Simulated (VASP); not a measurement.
Pd2BrCl4 (a cell with a defect), 7 atoms in the cell. The cell holds a defect, 7 atoms: a = 3.952 Å, b = 3.542 Å, c = 12.233 Å, α = 90.87°, β = 89.99°, γ = 88.60°. The cell was built by a generator and needn't be a form met in nature.

```yaml
Program: VASP 6.6.1
Task: single point
Functional: PBE
Potentials_or_basis: VASP PAW PBE potentials, release 64 (Pd, Cl, Br)
Cutoff: 520 eV
k_mesh: 4 × 4 × 2
Occupations: fermi-dirac, width 0.1 eV
Spin: no spin polarisation
Dipole_correction: no
Further_INCAR_settings: ALGO = Fast; EDIFF = 1e-06; NBANDS = 36
```

Potentials or basis: VASP PAW PBE potentials, release 64 (Pd, Cl, Br).

Command:

```console
$ cat potpaw_PBE.64/Pd/POTCAR potpaw_PBE.64/Cl/POTCAR potpaw_PBE.64/Br/POTCAR > POTCAR
$ mpirun -np 1 vasp_std > vasp.out
```

Hardware: 1 thread of Intel(R) Xeon(R) Platinum 8559C (Emerald Rapids) (shared host).

How long does it take, and how much memory?

Wall time 2.3 min on 1 thread of Intel(R) Xeon(R) Platinum 8559C (Emerald Rapids), with other jobs on the host, peak memory 0.33 GiB. Counts: scf iterations 19, k points 20.
